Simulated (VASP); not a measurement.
Calculation: PBE GGA, VASP's PBE PAW potentials (set 64) (plane waves; VASP).

VASP ran on this input.

**KPOINTS**
```
kpoints
0
Gamma
8 8 8
0 0 0
```

File POSCAR:
```
MgSe
2.7518330
  0.0000000000   0.9999999954   0.9999999954
  0.9999999954   0.0000000000   0.9999999954
  0.9999999954   0.9999999954   0.0000000000
Mg Se
1 1
Cartesian
  0.0000000000   0.0000000000   0.0000000000
  0.9999999954   0.9999999954   1.0272545563
```

INCAR:
```
ALGO = Normal
EDIFF = 1E-7
ENCUT = 480
GGA = PE
ISIF = 2
ISMEAR = 0
LASPH = T
LCHARG = F
LMAXMIX = 4
LREAL = F
LWAVE = F
NELM = 100
PREC = Accurate
SIGMA = 0.05
SYSTEM = MgSe
```

POTCAR, in this order: Mg Se (PBE.64 set). Program: vasp_std.

Predict the energy per atom (σ→0), largest force, band gap (on the k-mesh).

- energy per atom (σ→0): -3.742 eV/atom
- band gap (on the k-mesh): 1.76 eV
- largest force: 0.161 eV/Å

OSZICAR:
```
...
DAV:   7    -0.748502383642E+01    0.44112E-01   -0.23492E-01  1160   0.241E+00    0.931E-01
DAV:   8    -0.748444559400E+01    0.57824E-03   -0.96063E-03  1064   0.713E-01    0.204E-01
DAV:   9    -0.748440936925E+01    0.36225E-04   -0.13068E-04  1360   0.857E-02    0.122E-01
DAV:  10    -0.748442982383E+01   -0.20455E-04   -0.17196E-04  1160   0.738E-02    0.270E-02
DAV:  11    -0.748442450109E+01    0.53227E-05   -0.22612E-05  1104   0.236E-02    0.973E-03
DAV:  12    -0.748442459385E+01   -0.92753E-07   -0.10045E-06  1336   0.664E-03    0.202E-03
DAV:  13    -0.748442456872E+01    0.25126E-07   -0.18768E-07  1040   0.225E-03
   1 F= -.74844246E+01 E0= -.74844246E+01  d E =-.518274E-11
```

The compound is MgSe in the rock salt structure. This cell was strained or had an atom moved on purpose.
